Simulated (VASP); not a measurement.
The input asks for the HSE06 screened hybrid with VASP's PBE PAW potentials (set 64) (plane waves; VASP 6.6.1).

VASP input:

**KPOINTS**
```
Automatic mesh
0
gamma
1 1 1
```

**POSCAR**
```
FeSi64
1
   10.9370747004     0.0000000000     0.0000000000
    0.0000000000    10.9370747004     0.0000000000
    0.0000000000     0.0000000000    10.9370747004
Si Fe
64 1
Direct
  0.4991084846   0.9996621192   0.9997714948
  0.6260007330   0.1240740511   0.1241425397
  0.7506239097   0.2507739754   0.9997871251
  0.8749461068   0.3749633294   0.1258529427
  0.7504705771   0.9995932420   0.2508367005
  0.8749614818   0.1255801112   0.3749994928
  0.9996624741   0.9998714467   0.9997247281
  0.1247605624   0.1249254214   0.1248932212
  0.2502124942   0.2502276140   0.0004113008
  0.3747942636   0.3748865321   0.1253474000
  0.4995793218   0.4994821900   0.0005561649
  0.6249154115   0.6248969060   0.1250591539
  0.7499301887   0.7500088319   0.0000307818
  0.8748123317   0.8749767629   0.1252117867
  0.2499186351   0.9999711536   0.2501029349
  0.3748134786   0.1241974147   0.3750824729
  0.5014764766   0.2481742605   0.2489279608
  0.6250936022   0.3751880320   0.3756001196
  0.7496150313   0.4996396471   0.2503852295
  0.8749169915   0.6241462714   0.3750186232
  0.4996791018   0.9997092623   0.4997647957
  0.6247946589   0.1250103395   0.6248799994
  0.7499360619   0.2502675105   0.4999210227
  0.8749932151   0.3749214132   0.6248148562
  0.7498861774   0.0000159133   0.7499617502
  0.8747242160   0.1252235280   0.8748890356
  0.9993554493   0.4991613571   0.9997622539
  0.1237078549   0.6261989240   0.1240260265
  0.2507977891   0.7504240454   0.9995889781
  0.3749533225   0.8749096229   0.1255538061
  0.0002728657   0.2502623951   0.2504092303
  0.1249387581   0.3748030935   0.3754054920
  0.2480416349   0.5018031829   0.2486518558
  0.3749616499   0.6253334482   0.3752078918
  0.4998315903   0.7498412557   0.2502832442
  0.6247430982   0.8748606994   0.3749935262
  0.9995504669   0.9996790107   0.4991559916
  0.1239655662   0.1238887952   0.6263304909
  0.2488026190   0.2481219019   0.5021081771
  0.3752368364   0.3752485003   0.6258154958
  0.5018529037   0.5022128048   0.5023341153
  0.6264195898   0.6265976564   0.6265611147
  0.7509189704   0.7506070004   0.4992350953
  0.8751402447   0.8752471741   0.6248955639
  0.2508182958   0.9994987697   0.7507582792
  0.3749249678   0.1255678048   0.8752238797
  0.4998978055   0.2502625528   0.7502023906
  0.6245891198   0.3749170915   0.8754901839
  0.7505594373   0.4991693510   0.7508794335
  0.8750818368   0.6249384509   0.8751308105
  0.9991823623   0.7504202368   0.2509287619
  0.1252635404   0.8748922874   0.3750125153
  0.0001250504   0.4995012015   0.4998970833
  0.1249178209   0.6249632144   0.6250408203
  0.2501505888   0.7499397598   0.4999315407
  0.3749510258   0.8748812368   0.6248840537
  0.9995186876   0.2508128632   0.7507437775
  0.1254211722   0.3749724329   0.8753927467
  0.2500453543   0.4998078469   0.7501577182
  0.3749449754   0.6242574792   0.8753021868
  0.4992002474   0.7506517371   0.7511297147
  0.6248766202   0.8752632002   0.8753020888
  0.9999516147   0.7501278846   0.7500142902
  0.1251923932   0.8749049191   0.8750273783
  0.3751308860   0.3754285321   0.3757923631
```

### INCAR
```
! general
SYSTEM   = FeSi64
PREC     = Normal
ENCUT    = 400
LREAL    = Auto
LASPH    = .TRUE.
ISYM     = 0
NELECT   = 265.0

! electronic loop
EDIFF    = 1E-5
NELM     = 50
NELMIN   = 4
ALGO     = Normal
LMAXMIX  = 4

! smearing
ISMEAR   = 0
SIGMA    = 0.05

! functional
GGA      = PE
LHFCALC  = .TRUE.
AEXX     = 0.25
HFSCREEN = 0.2
PRECFOCK = Fast

! spin
ISPIN    = 2
MAGMOM   = 64*0.0 3.0

! ions
ISIF     = 0

! output
LWAVE    = .FALSE.
LCHARG   = .FALSE.
LORBIT   = 10
```

POTCAR, in this order: Si Fe (PBE.64 set). Program: vasp_gam. Read from the step before: WAVECAR.

The resulting files:

### OUTCAR
```
 ion  position               nearest neighbor table
   1  0.499  1.000  1.000-  62 2.37  46 2.37  30 2.37   2 2.37
   2  0.626  0.124  0.124-  17 2.36   5 2.37   3 2.37   1 2.37
   3  0.751  0.251  1.000-  48 2.36  26 2.37   4 2.37   2 2.37
   4  0.875  0.375  0.126-  19 2.37  31 2.37   3 2.37  27 2.37
   5  0.750  1.000  0.251-  14 2.37  36 2.37   6 2.37   2 2.37
   6  0.875  0.126  0.375-  31 2.37  23 2.37   5 2.37  37 2.37
   7  1.000  1.000  1.000-  26 2.37  64 2.37  14 2.37   8 2.37
   8  0.125  0.125  0.125-   9 2.37   7 2.37  15 2.37  31 2.37
   9  0.250  0.250  0.000-  10 2.36  58 2.37  46 2.37   8 2.37
  10  0.375  0.375  0.125-  11 2.36   9 2.36  17 2.38  33 2.38  65 2.74
  11  0.500  0.499  0.001-  10 2.36  48 2.37  60 2.37  12 2.37
  12  0.625  0.625  0.125-  13 2.37  35 2.37  11 2.37  19 2.37
  13  0.750  0.750  0.000-  14 2.37  62 2.37  50 2.37  12 2.37
  14  0.875  0.875  0.125-   5 2.37  51 2.37  13 2.37   7 2.37
  15  0.250  1.000  0.250-  16 2.36  52 2.37  30 2.37   8 2.37
  16  0.375  0.124  0.375-  21 2.36  15 2.36  17 2.38  39 2.38  65 2.75
  17  0.501  0.248  0.249-   2 2.36  16 2.38  10 2.38  18 2.38  65 2.40
  18  0.625  0.375  0.376-  23 2.36  19 2.36  41 2.38  17 2.38  65 2.73
  19  0.750  0.500  0.250-  18 2.36  20 2.36   4 2.37  12 2.37
  20  0.875  0.624  0.375-  19 2.36  51 2.37  43 2.37  53 2.37
  21  0.500  1.000  0.500-  16 2.36  56 2.37  36 2.37  22 2.37
  22  0.625  0.125  0.625-  25 2.37  23 2.37  47 2.37  21 2.37
  23  0.750  0.250  0.500-  18 2.36  24 2.37   6 2.37  22 2.37
  24  0.875  0.375  0.625-  57 2.37  23 2.37  53 2.37  49 2.37
  25  0.750  0.000  0.750-  26 2.37  44 2.37  62 2.37  22 2.37
  26  0.875  0.125  0.875-  57 2.36   3 2.37  25 2.37   7 2.37
  27  0.999  0.499  1.000-  58 2.37  50 2.37   4 2.37  28 2.37
  28  0.124  0.626  0.124-  33 2.36  51 2.37  27 2.37  29 2.37
  29  0.251  0.750  1.000-  60 2.37  30 2.37  64 2.37  28 2.37
  30  0.375  0.875  0.126-  29 2.37  15 2.37  35 2.37   1 2.37
  31  0.000  0.250  0.250-  32 2.36   6 2.37   4 2.37   8 2.37
  32  0.125  0.375  0.375-  53 2.36  31 2.36  33 2.38  39 2.38  65 2.74
  33  0.248  0.502  0.249-  28 2.36  32 2.38  10 2.38  34 2.38  65 2.40
  34  0.375  0.625  0.375-  55 2.36  35 2.36  33 2.38  41 2.38  65 2.73
  35  0.500  0.750  0.250-  34 2.36  36 2.37  30 2.37  12 2.37
  36  0.625  0.875  0.375-   5 2.37  35 2.37  43 2.37  21 2.37
  37  1.000  1.000  0.499-  44 2.37  52 2.37   6 2.37  38 2.37
  38  0.124  0.124  0.626-  39 2.36  45 2.37  57 2.37  37 2.37
  39  0.249  0.248  0.502-  38 2.36  16 2.38  32 2.38  40 2.38  65 2.40
...
```

File OSZICAR:
```
       N       E                     dE             d eps       ncg     rms          rms(c)
DAV:   1    -0.400745113947E+03   -0.40075E+03   -0.13288E+01   858   0.104E+01    0.195E+01
DAV:   2    -0.401027176336E+03   -0.28206E+00   -0.13477E+00   984   0.674E+00    0.132E+01
DAV:   3    -0.401087870477E+03   -0.60694E-01   -0.17788E+00   826   0.939E+00    0.937E+00
DAV:   4    -0.401112100273E+03   -0.24230E-01   -0.23577E+00   832   0.122E+01    0.846E+00
DAV:   5    -0.401174781323E+03   -0.62681E-01   -0.28741E+00   786   0.127E+01    0.962E+00
DAV:   6    -0.401175604117E+03   -0.82279E-03   -0.39883E+00   810   0.161E+01    0.109E+01
DAV:   7    -0.401288250989E+03   -0.11265E+00   -0.41020E+00   801   0.152E+01    0.126E+01
DAV:   8    -0.401289728743E+03   -0.14778E-02   -0.61495E+00   818   0.202E+01    0.141E+01
DAV:   9    -0.401566258834E+03   -0.27653E+00   -0.64974E+00   801   0.187E+01    0.165E+01
DAV:  10    -0.401690920471E+03   -0.12466E+00   -0.11729E+01   826   0.279E+01    0.190E+01
DAV:  11    -0.402938906050E+03   -0.12480E+01   -0.15219E+01   818   0.265E+01    0.258E+01
DAV:  12    -0.409137256628E+03   -0.61984E+01   -0.58587E+01   826   0.580E+01    0.433E+01
DAV:  13    -0.471858627088E+03   -0.62721E+02   -0.26681E+02   931   0.697E+01    0.124E+02
DAV:  14    -0.448060266032E+03    0.23798E+02   -0.99303E+02   778   0.761E+01    0.698E+01
DAV:  15    -0.452702321809E+03   -0.46421E+01   -0.12893E+03  1036   0.336E+01    0.224E+02
DAV:  16    -0.454723875297E+03   -0.20216E+01   -0.10830E+03   795   0.108E+02    0.126E+02
DAV:  17    -0.457072686454E+03   -0.23488E+01   -0.40413E+02   852   0.338E+01    0.962E+01
DAV:  18    -0.452234712142E+03    0.48380E+01   -0.99362E+02   844   0.827E+01    0.115E+02
DAV:  19    -0.453042784914E+03   -0.80807E+00   -0.76775E+02   955   0.347E+01    0.157E+02
DAV:  20    -0.450664703265E+03    0.23781E+01   -0.11507E+03   804   0.102E+02    0.141E+02
DAV:  21    -0.447317667178E+03    0.33470E+01   -0.78661E+02   979   0.334E+01    0.136E+02
DAV:  22    -0.454489744727E+03   -0.71721E+01   -0.11688E+03   835   0.101E+02    0.141E+02
DAV:  23    -0.446969597721E+03    0.75201E+01   -0.88805E+02  1050   0.357E+01    0.147E+02
DAV:  24    -0.454307462742E+03   -0.73379E+01   -0.12502E+03   827   0.104E+02    0.138E+02
DAV:  25    -0.438818661619E+03    0.15489E+02   -0.98059E+02   970   0.350E+01    0.132E+02
DAV:  26    -0.448429870134E+03   -0.96112E+01   -0.12281E+03   818   0.106E+02    0.138E+02
DAV:  27    -0.443107383889E+03    0.53225E+01   -0.91799E+02   931   0.334E+01    0.123E+02
DAV:  28    -0.458630595223E+03   -0.15523E+02   -0.12008E+03   802   0.989E+01    0.135E+02
DAV:  29    -0.449733453671E+03    0.88971E+01   -0.94177E+02  1010   0.355E+01    0.155E+02
DAV:  30    -0.458228135960E+03   -0.84947E+01   -0.12443E+03   786   0.103E+02    0.144E+02
DAV:  31    -0.446660794738E+03    0.11567E+02   -0.83878E+02   987   0.355E+01    0.129E+02
DAV:  32    -0.448263090495E+03   -0.16023E+01   -0.11821E+03   834   0.103E+02    0.136E+02
DAV:  33    -0.442986654072E+03    0.52764E+01   -0.80352E+02   962   0.350E+01    0.125E+02
DAV:  34    -0.454872394463E+03   -0.11886E+02   -0.11830E+03   818   0.977E+01    0.136E+02
DAV:  35    -0.787761775203E+03   -0.33289E+03   -0.16761E+03   956   0.351E+01    0.165E+02
DAV:  36    -0.133856686695E+04   -0.55081E+03   -0.27009E+03   923   0.169E+02    0.156E+02
DAV:  37    -0.965062860100E+04   -0.83121E+04   -0.24223E+03   945   0.563E+01    0.210E+02
DAV:  38    -0.440950074108E+05   -0.34444E+05   -0.38527E+05   890   0.979E+02    0.439E+02
DAV:  39    -0.452987189535E+04    0.39565E+05   -0.31111E+03   940   0.116E+02    0.491E+02
DAV:  40    -0.722830706088E+04   -0.26984E+04   -0.41246E+03   956   0.995E+01    0.337E+02
DAV:  41    -0.791382235157E+04   -0.68552E+03   -0.58287E+03   946   0.298E+02    0.260E+02
DAV:  42    -0.893934526352E+04   -0.10255E+04   -0.31333E+03   803   0.119E+02    0.171E+02
DAV:  43    -0.114151288603E+06   -0.10521E+06   -0.63474E+03   890   0.193E+02    0.422E+02
DAV:  44    -0.212689296144E+05    0.92882E+05   -0.22743E+04   731   0.138E+03    0.342E+02
DAV:  45    -0.712299950209E+05   -0.49961E+05   -0.39661E+05   899   0.184E+02    0.171E+02
DAV:  46    -0.259000849366E+06   -0.18777E+06   -0.21224E+06   793   0.170E+02    0.172E+02
DAV:  47    -0.305513084176E+06   -0.46512E+05   -0.20007E+06   843   0.191E+02    0.507E+02
DAV:  48    -0.757077021968E+05    0.22981E+06   -0.36251E+05   835   0.385E+02    0.309E+02
DAV:  49    -0.301237169142E+07   -0.29367E+07   -0.27377E+07   900   0.214E+02    0.338E+02
DAV:  50    -0.613163089106E+06    0.23992E+07   -0.45038E+06   770   0.169E+02
   1 F= -.61316309E+06 E0= -.61316309E+06  d E =-.562069E-25  mag=    24.4194
```

File OUTCAR:
```
------------------------ aborting loop EDIFF was not reached (unconverged)  ----------------------------
  volume of cell :     1308.29
      direct lattice vectors                 reciprocal lattice vectors
    10.937074700  0.000000000  0.000000000     0.091432127  0.000000000  0.000000000
     0.000000000 10.937074700  0.000000000     0.000000000  0.091432127  0.000000000
     0.000000000  0.000000000 10.937074700     0.000000000  0.000000000  0.091432127
 POSITION                                       TOTAL-FORCE (eV/Angst)
 -----------------------------------------------------------------------------------
      5.45879     10.93338     10.93458       613.951892  -1516.107849  -1487.299024
      6.84662      1.35701      1.35776       124.025968   -526.817087     57.653758
      8.20963      2.74273     10.93475        79.597359   -486.685375     30.367438
      9.56935      4.10100      1.37646        97.822481   -123.778654    404.013861
      8.20795     10.93263      2.74342      -217.741387   -239.399294   -115.361317
      9.56952      1.37348      4.10140       255.625806   -288.537671   -151.598611
     10.93338     10.93567     10.93406        19.467119   -230.662806   -605.164100
      1.36452      1.36632      1.36597       189.144555    110.603904    590.136453
      2.73659      2.73676      0.00450       -90.306431   -388.253720    -87.280187
      4.09915      4.10016      1.37093        -3.774941    107.931772     90.526661
      5.46394      5.46287      0.00608       905.342479   -287.289617   1156.249938
      6.83475      6.83454      1.36778       382.918709   -794.893781   -172.532055
      8.20204      8.20290      0.00034     -1394.503909   2150.534495  -2612.234921
      9.56789      9.56969      1.36945      -323.963738   -690.936754   -606.493543
      2.73338     10.93676      2.73539       292.792836   -607.978585    404.813547
      4.09936      1.35836      4.10231      -768.545869    853.858619    719.150875
      5.48469      2.71430      2.72254      -951.969996   1199.595980   1560.757551
      6.83670      4.10346      4.10797      -656.941722   -794.545099   -270.704260
      8.19860      5.46460      2.73848       201.281517    902.473984   -790.396658
      9.56903      6.82633      4.10161        56.250496   -290.948352   -252.219978
      5.46503     10.93389      5.46596       246.268837   -208.189608    267.014784
      6.83343      1.36725      6.83436       307.909836  -1195.468610   -338.698872
      8.20211      2.73719      5.46767      -693.740757   -683.400071   -256.586097
      9.56987      4.10054      6.83365      1819.795899  -1480.013312    728.404913
      8.20156      0.00017      8.20239     -3298.230910  -3489.299083   4978.824674
      9.56692      1.36958      9.56873       725.079531   -505.994291  -2580.107127
     10.93003      5.45937     10.93447      -236.329370   -125.375356     78.018108
      1.35300      6.84878      1.35648      -168.640346   -434.060997      7.876257
      2.74299      8.20744     10.93258      -823.456678     45.625874   -590.342727
      4.10089      9.56895      1.37319        90.108586   -217.226625    -32.157955
      0.00298      2.73714      2.73874       877.450206   -165.721583    978.771476
      1.36646      4.09925      4.10584      2602.177517  -3481.899549    709.527736
      2.71285      5.48826      2.71952       550.773394  -1316.381332   1064.737436
      4.10098      6.83932      4.10368      -632.502887     98.854981    429.648285
      5.46670      8.20107      2.73737      1218.299383    -96.966693    222.481586
      6.83286      9.56842      4.10133        61.960087  -1661.173099   -275.417893
     10.93216     10.93356      5.45931      1714.274253   1234.558765   2447.681109
      1.35582      1.35498      6.85022     -6020.503060   2960.965566   4035.858172
      2.72117      2.71373      5.49159       273.321621   1053.736987   -531.002542
      4.10399      4.10412      6.84459      -922.483263  -1325.657301  -3282.348161
      5.48880      5.49274      5.49407     -1020.226819  -1529.061772   -141.809523
      6.85120      6.85315      6.85275      -171.805792   -530.549672   -320.718145
      8.21286      8.20944      5.46017       -10.962222    634.793397  -1024.053520
      9.57147      9.57264      6.83453      -226.424585   1009.218958    804.084091
      2.74322     10.93159      8.21110     -4085.170886   1166.165499    363.238798
      4.10058      1.37334      9.57239      -326.640856   -966.483083    -60.794484
      5.46742      2.73714      8.20502      -534.278243   -231.165574    243.796461
      6.83118      4.10050      9.57530       854.063903    179.222896   -247.286085
      8.20892      5.45945      8.21242      -343.812490   -702.388186    295.160831
      9.57084      6.83500      9.57137      -233.230984     17.675774    250.196655
     10.92813      8.20740      2.74443      -152.874023   -201.188310    302.623896
      1.37002      9.56876      4.10154      2167.640890  -2421.910856   2920.282847
      0.00137      5.46308      5.46741       153.892385   -454.934204    234.213813
      1.36624      6.83527      6.83612       123.189928    -51.204914   -181.288785
      2.73592      8.20215      5.46779     -1584.759193   2579.053141  -1518.964245
      4.10087      9.56864      6.83440      -493.267332   -778.414753   -733.987762
     10.93181      2.74316      8.21094       228.519276  -7877.047080  -6734.150100
      1.37174      4.10110      9.57424      -387.644523   -235.192882   -785.968940
      2.73476      5.46644      8.20453      -334.487604    -63.014105     79.941859
      4.10080      6.82755      9.57325       230.325657    299.550858   -558.615363
      5.45979      8.20993      8.21516       237.920850   1195.563815    820.255118
      6.83432      9.57282      9.57324      4762.605971    610.502220  -2004.878702
     10.93655      8.20420      8.20296       144.668009   -104.271218     23.792348
      1.36924      9.56890      9.57024      -264.509485   1888.501905  -1675.052617
      4.10283      4.10609      4.11007      4765.263066  19501.499372   3725.412964
 -----------------------------------------------------------------------------------
    total drift:                             2312.558010  14478.900943   3549.256010
  FREE ENERGIE OF THE ION-ELECTRON SYSTEM (eV)
  ---------------------------------------------------
  free  energy   TOTEN  =   -613163.0891057361 eV

  energy  without entropy=  -613163.0891057361  energy(sigma->0) =  -613163.08910574

  exchange ACFDT corr.  =         0.00000000  see jH, gK, PRB 81, 115126

 total charge

# of ion       s       p       d       tot
------------------------------------------
    1        0.960   0.095   0.000   1.055
    2        1.118   0.085   0.000   1.203
    3        1.394   0.054   0.000   1.448
    4        0.857   0.108   0.000   0.965
    5        0.772   0.104   0.000   0.877
    6        1.333   0.084   0.000   1.417
    7        1.272   0.120   0.000   1.392
    8        1.154   0.147   0.000   1.300
    9        0.779   0.088   0.000   0.866
   10        1.006   0.150   0.000   1.156
   11        0.680   0.112   0.000   0.792
   12        1.886   0.039   0.000   1.925
   13        1.163   0.113   0.000   1.275
   14        1.047   0.128   0.000   1.174
   15        0.939   0.131   0.000   1.069
   16        1.141   0.154   0.000   1.294
   17        1.532   0.172   0.000   1.703
   18        0.582   0.133   0.000   0.715
   19        0.883   0.096   0.000   0.979
   20        1.217   0.098   0.000   1.316
   21        1.652   0.080   0.000   1.732
   22        1.119   0.090   0.000   1.209
   23        0.949   0.062   0.000   1.011
...
```
(Selected blocks of OUTCAR.)

**stdout**
```
...
DAV:  31    -0.446660794738E+03    0.11567E+02   -0.83878E+02   987   0.355E+01    0.129E+02
DAV:  32    -0.448263090495E+03   -0.16023E+01   -0.11821E+03   834   0.103E+02    0.136E+02
DAV:  33    -0.442986654072E+03    0.52764E+01   -0.80352E+02   962   0.350E+01    0.125E+02
DAV:  34    -0.454872394463E+03   -0.11886E+02   -0.11830E+03   818   0.977E+01    0.136E+02
DAV:  35    -0.787761775203E+03   -0.33289E+03   -0.16761E+03   956   0.351E+01    0.165E+02
DAV:  36    -0.133856686695E+04   -0.55081E+03   -0.27009E+03   923   0.169E+02    0.156E+02
DAV:  37    -0.965062860100E+04   -0.83121E+04   -0.24223E+03   945   0.563E+01    0.210E+02
DAV:  38    -0.440950074108E+05   -0.34444E+05   -0.38527E+05   890   0.979E+02    0.439E+02
DAV:  39    -0.452987189535E+04    0.39565E+05   -0.31111E+03   940   0.116E+02    0.491E+02
DAV:  40    -0.722830706088E+04   -0.26984E+04   -0.41246E+03   956   0.995E+01    0.337E+02
DAV:  41    -0.791382235157E+04   -0.68552E+03   -0.58287E+03   946   0.298E+02    0.260E+02
DAV:  42    -0.893934526352E+04   -0.10255E+04   -0.31333E+03   803   0.119E+02    0.171E+02
DAV:  43    -0.114151288603E+06   -0.10521E+06   -0.63474E+03   890   0.193E+02    0.422E+02
DAV:  44    -0.212689296144E+05    0.92882E+05   -0.22743E+04   731   0.138E+03    0.342E+02
DAV:  45    -0.712299950209E+05   -0.49961E+05   -0.39661E+05   899   0.184E+02    0.171E+02
DAV:  46    -0.259000849366E+06   -0.18777E+06   -0.21224E+06   793   0.170E+02    0.172E+02
DAV:  47    -0.305513084176E+06   -0.46512E+05   -0.20007E+06   843   0.191E+02    0.507E+02
DAV:  48    -0.757077021968E+05    0.22981E+06   -0.36251E+05   835   0.385E+02    0.309E+02
DAV:  49    -0.301237169142E+07   -0.29367E+07   -0.27377E+07   900   0.214E+02    0.338E+02
DAV:  50    -0.613163089106E+06    0.23992E+07   -0.45038E+06   770   0.169E+02

 -----------------------------------------------------------------------------
|                                                                             |
|           W    W    AA    RRRRR   N    N  II  N    N   GGGG   !!!           |
|           W    W   A  A   R    R  NN   N  II  NN   N  G    G  !!!           |
|           W    W  A    A  R    R  N N  N  II  N N  N  G       !!!           |
|           W WW W  AAAAAA  RRRRR   N  N N  II  N  N N  G  GGG   !            |
|           WW  WW  A    A  R   R   N   NN  II  N   NN  G    G                |
|           W    W  A    A  R    R  N    N  II  N    N   GGGG   !!!           |
|                                                                             |
|     The electronic self-consistency was not achieved in the given           |
|     number of steps (NELM). The forces and other quantities evaluated       |
|     might not be reliable so examine the results carefully. If you find     |
|     spurious results, we suggest increasing NELM, if you were close to      |
|     convergence or switching to a different ALGO or adjusting the           |
|     density mixing parameters otherwise.                                    |
|                                                                             |
 -----------------------------------------------------------------------------

   1 F= -.61316309E+06 E0= -.61316309E+06  d E =-.562069E-25  mag=    24.4194
```

Convergence was not reached: the electronic loop diverged. The final energy, forces, site charges and magnetic moment are therefore meaningless, and say nothing about the defect or about the accuracy of HSE06.

The cell is charged, with a uniform compensating background. The supercell is sampled at Γ alone, which is coarse: total energies, pressure and levels can be off, energies of defects by several tenths of an eV.

The cell is a supercell with a defect, built from Si (diamond): Fe_i, charge -1. The cell's shape comes from a PBE relaxation.
